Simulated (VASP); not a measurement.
These are LDA (Ceperley-Alder, Perdew-Zunger), VASP's LDA PAW potentials (set 64) (plane waves; VASP) values and carry that method's errors.

The input files of a VASP run:

INCAR:
```
# general
SYSTEM           = Al
PREC             = Accurate
ENCUT            = 400
LREAL            = F   # projection in real space or not
LASPH            = T

# electronic loop
EDIFF            = 1E-7   # SCF stop (eV)
NELM             = 100   # most electronic steps
ALGO             = Normal   # blocked Davidson

# smearing
ISMEAR           = 1   # Methfessel-Paxton
SIGMA            = 0.1   # width (eV)

# ions
IBRION           = 6   # finite differences
NSW              = 1   # most ionic steps
ISIF             = 2   # forces and stress, cell fixed
POTIM            = 0.015   # step
NFREE            = 2

# output
LWAVE            = F
LCHARG           = F

# other
LPHON_DISPERSION = T
```

**POSCAR**
```
Al
1
    0.0000000000     8.0132897736     8.0132897736
    8.0132897736     0.0000000000     8.0132897736
    8.0132897736     8.0132897736     0.0000000000
Al
64
Direct
  0.0000000000   0.0000000000   0.0000000000
  0.0000000000   0.0000000000   0.2500000000
  0.0000000000   0.0000000000   0.5000000000
  0.0000000000   0.0000000000   0.7500000000
  0.0000000000   0.2500000000   0.0000000000
  0.0000000000   0.2500000000   0.2500000000
  0.0000000000   0.2500000000   0.5000000000
  0.0000000000   0.2500000000   0.7500000000
  0.0000000000   0.5000000000   0.0000000000
  0.0000000000   0.5000000000   0.2500000000
  0.0000000000   0.5000000000   0.5000000000
  0.0000000000   0.5000000000   0.7500000000
  0.0000000000   0.7500000000   0.0000000000
  0.0000000000   0.7500000000   0.2500000000
  0.0000000000   0.7500000000   0.5000000000
  0.0000000000   0.7500000000   0.7500000000
  0.2500000000   0.0000000000   0.0000000000
  0.2500000000   0.0000000000   0.2500000000
  0.2500000000   0.0000000000   0.5000000000
  0.2500000000   0.0000000000   0.7500000000
  0.2500000000   0.2500000000   0.0000000000
  0.2500000000   0.2500000000   0.2500000000
  0.2500000000   0.2500000000   0.5000000000
  0.2500000000   0.2500000000   0.7500000000
  0.2500000000   0.5000000000   0.0000000000
  0.2500000000   0.5000000000   0.2500000000
  0.2500000000   0.5000000000   0.5000000000
  0.2500000000   0.5000000000   0.7500000000
  0.2500000000   0.7500000000   0.0000000000
  0.2500000000   0.7500000000   0.2500000000
  0.2500000000   0.7500000000   0.5000000000
  0.2500000000   0.7500000000   0.7500000000
  0.5000000000   0.0000000000   0.0000000000
  0.5000000000   0.0000000000   0.2500000000
  0.5000000000   0.0000000000   0.5000000000
  0.5000000000   0.0000000000   0.7500000000
  0.5000000000   0.2500000000   0.0000000000
  0.5000000000   0.2500000000   0.2500000000
  0.5000000000   0.2500000000   0.5000000000
  0.5000000000   0.2500000000   0.7500000000
  0.5000000000   0.5000000000   0.0000000000
  0.5000000000   0.5000000000   0.2500000000
  0.5000000000   0.5000000000   0.5000000000
  0.5000000000   0.5000000000   0.7500000000
  0.5000000000   0.7500000000   0.0000000000
  0.5000000000   0.7500000000   0.2500000000
  0.5000000000   0.7500000000   0.5000000000
  0.5000000000   0.7500000000   0.7500000000
  0.7500000000   0.0000000000   0.0000000000
  0.7500000000   0.0000000000   0.2500000000
  0.7500000000   0.0000000000   0.5000000000
  0.7500000000   0.0000000000   0.7500000000
  0.7500000000   0.2500000000   0.0000000000
  0.7500000000   0.2500000000   0.2500000000
  0.7500000000   0.2500000000   0.5000000000
  0.7500000000   0.2500000000   0.7500000000
  0.7500000000   0.5000000000   0.0000000000
  0.7500000000   0.5000000000   0.2500000000
  0.7500000000   0.5000000000   0.5000000000
  0.7500000000   0.5000000000   0.7500000000
  0.7500000000   0.7500000000   0.0000000000
  0.7500000000   0.7500000000   0.2500000000
  0.7500000000   0.7500000000   0.5000000000
  0.7500000000   0.7500000000   0.7500000000
```

**QPOINTS**
```
k-points along high-symmetry lines
13
Line-mode
Cartesian
  0.000000   0.000000   0.000000 ! GAMMA
  0.000000   0.249585   0.000000 ! X

  0.000000   0.249585   0.000000 ! X
  0.062396   0.249585   0.062396 ! U

  0.187189   0.187189  -0.000000 ! K
  0.000000   0.000000   0.000000 ! GAMMA

  0.000000   0.000000   0.000000 ! GAMMA
  0.124793   0.124793   0.124793 ! L

  0.124793   0.124793   0.124793 ! L
  0.124793   0.249585  -0.000000 ! W

  0.124793   0.249585  -0.000000 ! W
  0.000000   0.249585   0.000000 ! X
```

### KPOINTS
```
Automatic
0
Gamma
  3 3 3
```

POTCAR, in this order: Al (LDA.64 set). Program: vasp_std.

Output

OSZICAR:
```
       N       E                     dE             d eps       ncg     rms          rms(c)
DAV:   1     0.206722024274E+03    0.20672E+03   -0.57771E+04  1032   0.976E+02
DAV:   2    -0.241036706386E+03   -0.44776E+03   -0.42256E+03  1205   0.141E+02
DAV:   3    -0.269781253630E+03   -0.28745E+02   -0.26977E+02  1255   0.285E+01
DAV:   4    -0.270512539788E+03   -0.73129E+00   -0.72046E+00  1168   0.448E+00
DAV:   5    -0.270524445650E+03   -0.11906E-01   -0.11873E-01  1192   0.563E-01    0.113E+01
DAV:   6    -0.269407421637E+03    0.11170E+01   -0.14773E-01  1159   0.779E-01    0.637E+00
DAV:   7    -0.268691566332E+03    0.71586E+00   -0.29936E-01  1112   0.108E+00    0.971E-01
DAV:   8    -0.268679804990E+03    0.11761E-01   -0.75422E-03  1216   0.175E-01    0.746E-02
DAV:   9    -0.268679793441E+03    0.11550E-04   -0.35650E-05  1176   0.132E-02    0.900E-03
DAV:  10    -0.268679790680E+03    0.27607E-05   -0.11307E-06  1175   0.297E-03    0.269E-03
DAV:  11    -0.268679790471E+03    0.20928E-06   -0.72663E-08   720   0.568E-04    0.188E-04
DAV:  12    -0.268679790469E+03    0.19809E-08   -0.74186E-09   647   0.272E-04
   1 F= -.26867979E+03 E0= -.26869757E+03  d E =0.533283E-01
 Found     1 degrees of freedom:
       N       E                     dE             d eps       ncg     rms          rms(c)
DAV:   1    -0.268679295697E+03    0.49477E-03   -0.26138E-02  1589   0.370E-01    0.494E-02
DAV:   2    -0.268679275636E+03    0.20061E-04   -0.10248E-03  1736   0.752E-02    0.297E-02
DAV:   3    -0.268679266299E+03    0.93369E-05   -0.43884E-05  1742   0.142E-02    0.167E-02
DAV:   4    -0.268679263885E+03    0.24141E-05   -0.80919E-06  1759   0.545E-03    0.681E-03
DAV:   5    -0.268679263839E+03    0.46305E-07   -0.88869E-07  1767   0.199E-03
   2 F= -.26867926E+03 E0= -.26869703E+03  d E =0.533094E-01
       N       E                     dE             d eps       ncg     rms          rms(c)
DAV:   1    -0.268679430814E+03   -0.16693E-03   -0.93541E-02  1584   0.652E-01    0.944E-02
DAV:   2    -0.268679309977E+03    0.12084E-03   -0.37749E-03  1728   0.143E-01    0.574E-02
DAV:   3    -0.268679272800E+03    0.37176E-04   -0.17910E-04  1766   0.283E-02    0.313E-02
DAV:   4    -0.268679263992E+03    0.88085E-05   -0.31316E-05  1760   0.107E-02    0.127E-02
DAV:   5    -0.268679263838E+03    0.15380E-06   -0.31911E-06  1798   0.379E-03    0.370E-03
DAV:   6    -0.268679263842E+03   -0.36571E-08   -0.14097E-07  1048   0.870E-04
   3 F= -.26867926E+03 E0= -.26869703E+03  d E =0.533094E-01
```

### OUTCAR
```
------------------------ aborting loop because EDIFF is reached ----------------------------------------
  FORCE on cell =-STRESS in cart. coord.  units (eV):
  Direction    XX          YY          ZZ          XY          YZ          ZX
  --------------------------------------------------------------------------------------
  Total       -7.0625172     -7.0626039     -7.0626039      0.0000000     -0.0000000     -0.0000000
  in kB      -10.9953122    -10.9954470    -10.9954470      0.0000000     -0.0000000     -0.0000000
  external PRESSURE =     -10.9954021 kB  Pullay stress =       0.0000000 kB
  volume of cell :     1029.11
      direct lattice vectors                 reciprocal lattice vectors
     0.000000000  8.013289774  8.013289774    -0.062396346  0.062396346  0.062396346
     8.013289774  0.000000000  8.013289774     0.062396346 -0.062396346  0.062396346
     8.013289774  8.013289774  0.000000000     0.062396346  0.062396346 -0.062396346
 POSITION                                       TOTAL-FORCE (eV/Angst)
 -----------------------------------------------------------------------------------
     -0.01500      0.00000      0.00000         0.070281      0.000000      0.000000
      2.00332      2.00332      0.00000        -0.009839     -0.008928      0.000000
      4.00664      4.00664      0.00000        -0.000184     -0.000541      0.000000
      6.00997      6.00997      0.00000        -0.010204     -0.009413      0.000000
      2.00332      0.00000      2.00332        -0.009839      0.000000     -0.008928
      4.00664      2.00332      2.00332         0.000591      0.000220      0.000220
      6.00997      4.00664      2.00332        -0.000397      0.000215      0.001001
      8.01329      6.00997      2.00332         0.002631      0.000047     -0.000047
      4.00664      0.00000      4.00664        -0.000184      0.000000     -0.000541
      6.00997      2.00332      4.00664        -0.000397      0.001001      0.000215
      8.01329      4.00664      4.00664        -0.001530      0.000000      0.000000
     10.01661      6.00997      4.00664        -0.000395      0.000996      0.000232
      6.00997      0.00000      6.00997        -0.010204      0.000000     -0.009413
      8.01329      2.00332      6.00997         0.002631     -0.000047      0.000047
     10.01661      4.00664      6.00997        -0.000395      0.000232      0.000996
     12.01993      6.00997      6.00997         0.000561      0.000225      0.000225
      0.00000      2.00332      2.00332         0.002631     -0.000047     -0.000047
      2.00332      4.00664      2.00332        -0.000395      0.000232     -0.000996
      4.00664      6.00997      2.00332         0.000561      0.000225     -0.000225
      6.00997      8.01329      2.00332        -0.010204      0.000000      0.009413
      2.00332      2.00332      4.00664        -0.000395     -0.000996      0.000232
      4.00664      4.00664      4.00664         0.001326      0.000000      0.000000
      6.00997      6.00997      4.00664        -0.000397     -0.001001     -0.000215
      8.01329      8.01329      4.00664         0.002434      0.000000     -0.000000
      4.00664      2.00332      6.00997         0.000561     -0.000225      0.000225
      6.00997      4.00664      6.00997        -0.000397     -0.000215     -0.001001
      8.01329      6.00997      6.00997         0.000321      0.000004      0.000004
     10.01661      8.01329      6.00997        -0.000491      0.000000     -0.001096
      6.00997      2.00332      8.01329        -0.010204      0.009413      0.000000
      8.01329      4.00664      8.01329         0.002434     -0.000000      0.000000
     10.01661      6.00997      8.01329        -0.000491     -0.001096      0.000000
     12.01993      8.01329      8.01329        -0.001267      0.000000      0.000000
      0.00000      4.00664      4.00664        -0.001530      0.000000      0.000000
      2.00332      6.00997      4.00664        -0.000395      0.000996     -0.000232
      4.00664      8.01329      4.00664        -0.000184      0.000000      0.000541
      6.00997     10.01661      4.00664        -0.000397      0.001001     -0.000215
      2.00332      4.00664      6.00997        -0.000395     -0.000232      0.000996
      4.00664      6.00997      6.00997         0.000591     -0.000220     -0.000220
      6.00997      8.01329      6.00997        -0.000485      0.000000      0.001120
      8.01329     10.01661      6.00997         0.000321     -0.000004      0.000004
      4.00664      4.00664      8.01329        -0.000184      0.000541      0.000000
      6.00997      6.00997      8.01329        -0.000485      0.001120      0.000000
      8.01329      8.01329      8.01329        -0.002368      0.000000      0.000000
     10.01661     10.01661      8.01329        -0.000491      0.001096      0.000000
      6.00997      4.00664     10.01661        -0.000397     -0.000215      0.001001
      8.01329      6.00997     10.01661         0.000321      0.000004     -0.000004
     10.01661      8.01329     10.01661        -0.000491      0.000000      0.001096
     12.01993     10.01661     10.01661         0.000561     -0.000225     -0.000225
      0.00000      6.00997      6.00997         0.002631      0.000047      0.000047
      2.00332      8.01329      6.00997        -0.009839      0.000000      0.008928
      4.00664     10.01661      6.00997         0.000591      0.000220     -0.000220
      6.00997     12.01993      6.00997        -0.000397      0.000215     -0.001001
      2.00332      6.00997      8.01329        -0.009839      0.008928      0.000000
      4.00664      8.01329      8.01329        -0.001235      0.000000      0.000000
      6.00997     10.01661      8.01329        -0.000485     -0.001120      0.000000
      8.01329     12.01993      8.01329         0.002434      0.000000      0.000000
      4.00664      6.00997     10.01661         0.000591     -0.000220      0.000220
      6.00997      8.01329     10.01661        -0.000485      0.000000     -0.001120
      8.01329     10.01661     10.01661         0.000321     -0.000004     -0.000004
     10.01661     12.01993     10.01661        -0.000395     -0.000232     -0.000996
      6.00997      6.00997     12.01993        -0.000397     -0.001001      0.000215
      8.01329      8.01329     12.01993         0.002434      0.000000      0.000000
     10.01661     10.01661     12.01993        -0.000395     -0.000996     -0.000232
     12.01993     12.01993     12.01993         0.001326     -0.000000     -0.000000
 -----------------------------------------------------------------------------------
    total drift:                               -0.000032     -0.000000     -0.000000
  FREE ENERGIE OF THE ION-ELECTRON SYSTEM (eV)
  ---------------------------------------------------
  free  energy   TOTEN  =      -268.6792638417 eV

  energy  without entropy=     -268.7325732866  energy(sigma->0) =     -268.69703366
```
(Selected blocks of OUTCAR.)

The cell is a supercell, built from Al (fcc).
